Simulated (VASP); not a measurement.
# SrPb (Cmcm) in VASP: single point with PBEsol

Aim: the single point of SrPb with PBEsol.

Everything below comes from runs of VASP 6.6.1. Logs are shortened: lines on timing, memory, paths and dates and some standing lists are left out, and cuts for length are marked.

### Step 1. The cell of the first run

The structure is orthorhombic, space group Cmcm (No. 63). Conventional cell: a = 5.031 Å, b = 12.175 Å, c = 4.622 Å, α = 90.00°, β = 90.00°, γ = 90.00°. Within 4.7 Å of Sr (site symmetry m2m) lie 7 Pb at 3.43 to 3.66 Å and 8 Sr at 4.00 to 4.62 Å. Within 4.1 Å of Pb (site symmetry m2m) lie 2 Pb at 3.09 Å and 7 Sr at 3.43 to 3.66 Å.

### Step 2. Single point, PBEsol

File POSCAR:

```
SrPb
1.0
    2.5155151701     -6.0877339667      0.0000000000
    2.5155151701      6.0877339667      0.0000000000
    0.0000000000      0.0000000000      4.6215627602
Sr Pb
2 2
Direct
    0.8660971392      0.1339028608      0.2500000000
    0.1339028608      0.8660971392      0.7500000000
    0.5844114919      0.4155885081      0.2500000000
    0.4155885081      0.5844114919      0.7500000000
```

File INCAR.step1:

```
SYSTEM = SrPb
ALGO = Normal
EDIFF = 1E-6
ENCUT = 520
GGA = PS
ISIF = 2
ISMEAR = 0
LASPH = .True.
LCHARG = .True.
LREAL = .False.
LWAVE = .False.
NBANDS = 32
NELM = 100
PREC = Accurate
SIGMA = 0.05
```

File KPOINTS.step1:

```
k-points
0
Gamma
  8 8 8
  0 0 0
```

File INCAR.step2:

```
SYSTEM = SrPb
ALGO = Normal
EDIFF = 1E-6
ENCUT = 520
GGA = PS
ICHARG = 11
ISIF = 2
ISMEAR = -5
LASPH = .True.
LCHARG = .False.
LORBIT = 11
LREAL = .False.
LWAVE = .False.
NEDOS = 1001
NELM = 100
PREC = Accurate
SIGMA = 0.05
```

File KPOINTS.step2:

```
k-points
0
Gamma
  12 12 12
  0 0 0
```

Potentials or basis: VASP PAW PBE potentials, release 64 (Sr_sv, Pb_d).

Started as:

```sh
$ cat potpaw_PBE.64/Sr_sv/POTCAR potpaw_PBE.64/Pb_d/POTCAR > POTCAR
$ cp INCAR.step1 INCAR
$ cp KPOINTS.step1 KPOINTS
$ mpirun -np 1 vasp_std > vasp.out
$ cp INCAR.step2 INCAR
$ cp KPOINTS.step2 KPOINTS
$ mpirun -np 1 vasp_std > vasp.out
```

OUTCAR:

```text
SYSTEM = SrPb
   EDIFF = 1E-6
   ENCUT = 520
   GGA = PS
   ICHARG = 11
   ISIF = 2
   ISMEAR = -5
   LASPH = .True.
   LORBIT = 11
   LREAL = .False.
   NELM = 100
   PREC = Accurate

 ion  position               nearest neighbor table
   1  0.866  0.134  0.250-   3 3.43   4 3.47   4 3.47   4 3.47   4 3.47   3 3.66   3 3.66   2 4.00
                             2 4.00   2 4.43   2 4.43   2 4.43   2 4.43
   2  0.134  0.866  0.750-   4 3.43   3 3.47   3 3.47   3 3.47   3 3.47   4 3.66   4 3.66   1 4.00
                             1 4.00   1 4.43   1 4.43   1 4.43   1 4.43
   3  0.584  0.416  0.250-   4 3.09   4 3.09   1 3.43   2 3.47   2 3.47   2 3.47   2 3.47   1 3.66
                             1 3.66
   4  0.416  0.584  0.750-   3 3.09   3 3.09   2 3.43   1 3.47   1 3.47   1 3.47   1 3.47   2 3.66
                             2 3.66

  LATTYP: Found a base centered orthorhombic cell.
 ALAT       =     5.0310303402
 B/A-ratio  =     2.4200744400
 C/A-ratio  =     0.9186115860

  Lattice vectors:

 A1 = (   2.5155151701,  -6.0877339667,   0.0000000000)
 A2 = (   2.5155151701,   6.0877339667,   0.0000000000)
 A3 = (   0.0000000000,   0.0000000000,   4.6215627602)

Analysis of symmetry for initial positions (statically):
=====================================================================
 Subroutine PRICEL returns:
 Original cell was already a primitive cell.

 Routine SETGRP: Setting up the symmetry group for a
 base centered orthorhombic supercell.

 Subroutine GETGRP returns: Found  8 space group operations
 (whereof  4 operations were pure point group operations)
 out of a pool of  8 trial point group operations.

The static configuration has the point symmetry C_2h.
 The point group associated with its full space group is D_2h.

Analysis of symmetry for dynamics (positions and initial velocities):
=====================================================================
 Subroutine PRICEL returns:
 Original cell was already a primitive cell.

 Routine SETGRP: Setting up the symmetry group for a
 base centered orthorhombic supercell.

 Subroutine GETGRP returns: Found  8 space group operations
 (whereof  4 operations were pure point group operations)
 out of a pool of  8 trial point group operations.

The dynamic configuration has the point symmetry C_2h.
 The point group associated with its full space group is D_2h.

 Subroutine INISYM returns: Found  8 space group operations
 (whereof  4 operations are pure point group operations),
 and found     1 'primitive' translations

----------------------------------------------------------------------------------------
[... 105 lines left out ...]
   ISIF   =      2    stress and relaxation
   ISYM   =      2    0-nonsym 1-usesym 2-fastsym
   POTIM  = 0.5000    time-step for ionic-motion
   TEBEG  =    0.0;   TEEND  =   0.0 temperature during run
   PSTRESS=    0.0 pullay stress
   NELECT =      48.0000    total number of electrons
   NUPDOWN=      -1.0000    fix difference up-down
   EMIN   =  10.00;   EMAX   =-10.00  energy-range for DOS
   EFERMI =   0.00;   METHOD = LEGACY
   ISMEAR =    -5;   SIGMA  =   0.05  broadening in eV -4-tet -1-fermi 0-gaus
   EFERMI_NEDOS =   21; number of points for ismear=-14 and -15
   IALGO  =     38    algorithm
   IMIX   =      4    mixing-type and parameters
     AMIX     =   0.40;   BMIX     =  1.00
     AMIX_MAG =   1.60;   BMIX_MAG =  1.00
  volume/ion in A,a.u.               =      35.39       238.80
  Fermi-wavevector in a.u.,A,eV,Ry     =   1.141620  2.157348 17.732410  1.303295
  Thomas-Fermi vector in A             =   2.278319
   LORBIT       =     11    0 simple, 1 ext, 2 COOP (PROOUT), +10 PAW based schemes
   GGA     = PS    functional components
   LHFCALC =     F    Hartree Fock is set to
   AEXX    =    0.0000 exact exchange contribution
   IVDW    =     0    specifies the selected vdW correction
   LEPSILON=     F    determine dielectric tensor
   LRPA    =     F    only Hartree local field effects (RPA)
 non-spin polarized calculation
 Fermi weights with tetrahedron method with Bloechl corrections
  energy-cutoff  :      520.00
  volume of cell :      141.55
 maximum number of plane-waves:      3854
 NGX is ok and might be reduce to    50

 number of electron      48.0000003 magnetization

 Free energy of the ion-electron system (eV)
  ---------------------------------------------------
  ext. energy  EPLUGINS =         0.00000000
  ---------------------------------------------------
  free energy    TOTEN  =       -14.00120946 eV

  energy without entropy =      -14.00120946  energy(sigma->0) =      -14.00120946

 E-fermi :   4.3959     XC(G=0):  -9.1471

 val. band max:        4.4351124498   @ k =  -0.4167   0.2500   0.0833
 cond. band min:       4.3291976429   @ k =   0.1667  -0.0000   0.5000
 fundamental gap:     -0.1059148069
 Fermi energy:         4.3958973317

 k-point     1 :       0.0000    0.0000    0.0000
  band No.  band energies     occupation
      1     -31.5202      2.00000
      2     -31.5021      2.00000
      3     -13.7067      2.00000
      4     -13.5911      2.00000
      5     -13.5619      2.00000
      6     -13.5561      2.00000
[... 733 lines left out ...]
     27       6.0896      0.00000
     28       6.6050      0.00000

 [... further k-points ...]
[... 5 lines left out ...]
  --------------------------------------------------------------------------------------
  -------------------------------------------------------------------------------------
  Total        0.0027624      0.1939047     -0.0116969      0.0000000      0.0000000      0.0000000
  in kB        0.0312675      2.1948128     -0.1323978      0.0000000      0.0000000      0.0000000
  external PRESSURE =       0.6978942 kB  Pullay stress =       0.0000000 kB

 VOLUME and BASIS-vectors are now :
 -----------------------------------------------------------------------------
  energy-cutoff  :      520.00
  volume of cell :      141.55
      direct lattice vectors                 reciprocal lattice vectors
     2.515515170 -6.087733967  0.000000000     0.198766442 -0.082132367  0.000000000
     2.515515170  6.087733967  0.000000000     0.198766442  0.082132367  0.000000000
     0.000000000  0.000000000  4.621562760     0.000000000  0.000000000  0.216377025

 POSITION                                       TOTAL-FORCE (eV/Angst)
 -----------------------------------------------------------------------------------
      2.51552     -4.45740      1.15539         0.000000     -0.002615      0.000000
      2.51552      4.45740      3.46617         0.000000      0.002615     -0.000000
      2.51552     -1.02775      1.15539         0.000000     -0.005978      0.000000
      2.51552      1.02775      3.46617         0.000000      0.005978     -0.000000
 -----------------------------------------------------------------------------------
    total drift:                               -0.000000     -0.000000     -0.000000

  FREE ENERGIE OF THE ION-ELECTRON SYSTEM (eV)
  ---------------------------------------------------
  free  energy   TOTEN  =       -14.0012094598 eV

  energy  without entropy=      -14.0012094598  energy(sigma->0) =      -14.00120946

 total charge

# of ion       s       p       d       tot
------------------------------------------
    1        2.022   5.731   0.207   7.960
    2        2.022   5.731   0.207   7.960
    3        1.282   1.044   9.779  12.105
    4        1.282   1.044   9.779  12.105
--------------------------------------------------
tot          6.609  13.549  19.971  40.129
```

OUTCAR.step1:

```text
SYSTEM = SrPb
   EDIFF = 1E-6
   ENCUT = 520
   GGA = PS
   ISIF = 2
   ISMEAR = 0
[... 1077 lines left out ...]
      2.51552     -4.45740      1.15539         0.000000      0.001396     -0.000000
      2.51552      4.45740      3.46617         0.000000     -0.001396     -0.000000
      2.51552     -1.02775      1.15539         0.000000      0.004367     -0.000000
      2.51552      1.02775      3.46617         0.000000     -0.004367      0.000000
 -----------------------------------------------------------------------------------
    total drift:                                0.000000      0.000000     -0.000000

  FREE ENERGIE OF THE ION-ELECTRON SYSTEM (eV)
  ---------------------------------------------------
  free  energy   TOTEN  =       -14.0030369353 eV

  energy  without entropy=      -14.0009753065  energy(sigma->0) =      -14.00200612
```

OSZICAR.step1:

```text
N       E                     dE             d eps       ncg     rms          rms(c)
DAV:   1     0.517700346202E+03    0.51770E+03   -0.22498E+04  6720   0.154E+03
DAV:   2     0.336975708455E+02   -0.48400E+03   -0.46530E+03  7056   0.427E+02
DAV:   3    -0.113994941190E+02   -0.45097E+02   -0.44071E+02 10016   0.144E+02
DAV:   4    -0.141068575400E+02   -0.27074E+01   -0.26869E+01  9816   0.338E+01
DAV:   5    -0.142556451860E+02   -0.14879E+00   -0.14876E+00 11640   0.605E+00    0.226E+01
DAV:   6    -0.140607068744E+02    0.19494E+00   -0.20398E-01  8440   0.392E+00    0.130E+01
DAV:   7    -0.139998998308E+02    0.60807E-01   -0.27454E-01  8336   0.417E+00    0.990E-01
DAV:   8    -0.140031900128E+02   -0.32902E-02   -0.66267E-02 11352   0.134E+00    0.398E-01
DAV:   9    -0.140030926238E+02    0.97389E-04   -0.44190E-03  9680   0.309E-01    0.273E-01
DAV:  10    -0.140030760398E+02    0.16584E-04   -0.14669E-03 10576   0.253E-01    0.142E-01
DAV:  11    -0.140030355981E+02    0.40442E-04   -0.25914E-04 10096   0.116E-01    0.447E-02
DAV:  12    -0.140030371252E+02   -0.15271E-05   -0.38748E-05  9832   0.289E-02    0.143E-02
DAV:  13    -0.140030369353E+02    0.18987E-06   -0.34317E-06  6744   0.153E-02
   1 F= -.14003037E+02 E0= -.14002006E+02  d E =-.206163E-02
```

Wall time 18 min (1 thread of Intel Xeon Platinum 8488C (Sapphire Rapids), shared host); peak memory 1.1 GiB.

Results:

```
Valence electrons inside the program's atomic spheres : Sr 7.96; Pb 12.11
```

Levels at points of the mesh, in eV from the Fermi level:
```
           k point  band 22  band 23  band 24  band 25  band 26  band 27
(0.00, 0.00, 0.00)    -1.21    -0.84     0.15     0.71     0.93     1.99
(0.50, 0.00, 0.00)    -2.05    -1.32    -0.95     0.76     1.07     2.07
(0.50, 0.50, 0.00)    -1.09    -0.90    -0.80     0.28     1.88     1.92
(0.00, 0.00, 0.50)    -2.31    -0.95    -0.95    -0.29    -0.29     2.19
(0.50, 0.00, 0.50)    -2.29    -1.46    -1.46     0.23     0.23     2.87
(0.50, 0.50, 0.50)    -3.27    -0.69    -0.69     0.96     0.96     2.76
```

Caveat: the PAW data sets were made with another functional, which shifts forces and pressure a little; spin-orbit coupling is left out, which moves the levels of the heavy elements; tetrahedron occupations give inexact forces and stress in metals.
